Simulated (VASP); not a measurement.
```yaml
crystal:
  lattice:
    - [1.89720, -3.28605, 0.00000]
    - [1.89720, 3.28605, 0.00000]
    - [0.00000, 0.00000, 5.81400]
  atoms:
    - { symbol: Mn, position: [0.00000, 0.00000, 0.50000], spin: 3.6 }
    - { symbol: Mn, position: [0.00000, 0.00000, 0.00000], spin: 3.6 }
    - { symbol: As, position: [0.33333, 0.66667, 0.25000] }
    - { symbol: As, position: [0.66667, 0.33333, 0.75000] }
```

Computed with PBE GGA, VASP's PBE PAW potentials (set 64) (plane waves; VASP). Run with 400 eV cut-off, 7×7×4 Γ-centred mesh, first-order Methfessel-Paxton smearing of 0.10 eV, potentials Mn_pv As.

The moments were started parallel, and other spin orders were not tried in this run.

What does the run give for the cell moment, energy per atom (σ→0), pressure, band gap (on the k-mesh) with the smallest direct gap where there is one?

- band gap (on the k-mesh) = none (metal, semimetal or under 0.01 eV)
- cell moment = 6.70 μB
- energy per atom (σ→0) = -7.020 eV/atom
- pressure = -72.2 kbar

Give the moment on each site (PAW-sphere projection).

```tsv
site	moment (μB)
Mn1	3.42
Mn2	3.42
As3	-0.14
As4	-0.14
```

Only differences to runs with the same potentials and settings are physical.

The compound is MnAs in the NiAs type structure. The cell was not relaxed at this level.
